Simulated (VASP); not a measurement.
Input:

```yaml
crystal:
  lattice:
    - [2.25710, -3.77797, 0.00000]
    - [2.25710, 3.77797, 0.00000]
    - [0.00000, 0.00000, 4.47228]
  atoms:
    - { symbol: Ga, position: [0.15490, 0.84510, 0.91900] }
    - { symbol: Ga, position: [0.34510, 0.65490, 0.41900] }
    - { symbol: Ga, position: [0.65490, 0.34510, 0.58100] }
    - { symbol: Ga, position: [0.85498, 0.16478, 0.08100] }
```

Level of theory: PBE GGA, VASP's PBE PAW potentials (set 64) (plane waves; VASP). Settings: 400 eV cut-off, 7×7×6 Γ-centred mesh, first-order Methfessel-Paxton smearing of 0.10 eV, potentials Ga_d.

Which forces act on the atoms, in eV/Å?

| atom | Fx | Fy | Fz |
|---|---|---|---|
| Ga1 | 0.070 | -0.131 | -0.075 |
| Ga2 | 0.114 | 0.137 | -0.062 |
| Ga3 | -0.065 | -0.139 | 0.070 |
| Ga4 | -0.119 | 0.133 | 0.068 |

Give the stress tensor in GPa (positive for a compressed cell).

```
 1.47  -0.01   0.13
-0.01   4.73  -0.02
 0.13  -0.02   3.29
```
The pressure is its mean diagonal, 3.16 GPa.

The compound is Ga in the alpha structure. The cell was not relaxed at this level, atoms are displaced from their ideal sites.
